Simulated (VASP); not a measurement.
RaB:

```
CELL_PARAMETERS angstrom
4.23279 0.00000 0.00000
-2.11640 3.66570 0.00000
0.00000 0.00000 3.76951
ATOMIC_POSITIONS crystal
Ra 0.00000 0.00000 0.00000
B 0.66667 0.33333 0.50000
```

The cell comes from a database or a generator and needn't be the stable form of this composition.

* Program: VASP 6.6.1
* Task: relaxation of shape and atoms at fixed volume
* Functional: PBEsol
* Potentials or basis: VASP PAW PBE potentials, release 64 (Ra_sv, B)
* Cutoff: 600 eV
* k mesh: 8 × 8 × 8
* Occupations: gaussian, width 0.05 eV
* Spin: no spin polarisation

At the start: pressure 0.1 GPa; volume 29.24 Å³/atom.

Where does the relaxation end?

Over 5 steps the energy falls by 2.7 meV/atom; space group P-6m2 (No. 187, to 0.05 Å).

Step by step:
```csv
step,energy change (eV),largest force (eV/Å),pressure (GPa),volume (Å³)
1,0.0000,0.0000,0.05,58.49
2,-0.0030,0.0000,0.10,58.49
3,-0.0049,0.0000,0.00,58.49
4,-0.0039,0.0000,0.02,58.49
5,-0.0053,0.0000,-0.02,58.49
```

Final structure:
```yaml
crystal:
  lattice:
    - [4.27763, 0.00000, 0.00000]
    - [-2.13881, 3.70453, 0.00000]
    - [0.00000, 0.00000, 3.69090]
  atoms:
    - { symbol: Ra, position: [0.00000, 0.00000, 0.00000] }
    - { symbol: B, position: [0.66667, 0.33333, 0.50000] }
```

Caveat: the PAW data sets were made with another functional, which shifts forces and pressure a little.

Time and hardware: the PBEsol cell relaxation behind this (2 atoms in its input) took 2.3 min on one MPI rank of Intel Xeon Platinum 8375C (Ice Lake). Command: `mpirun -np 1 vasp_std > vasp.out`. The host was shared, so the time is rough.
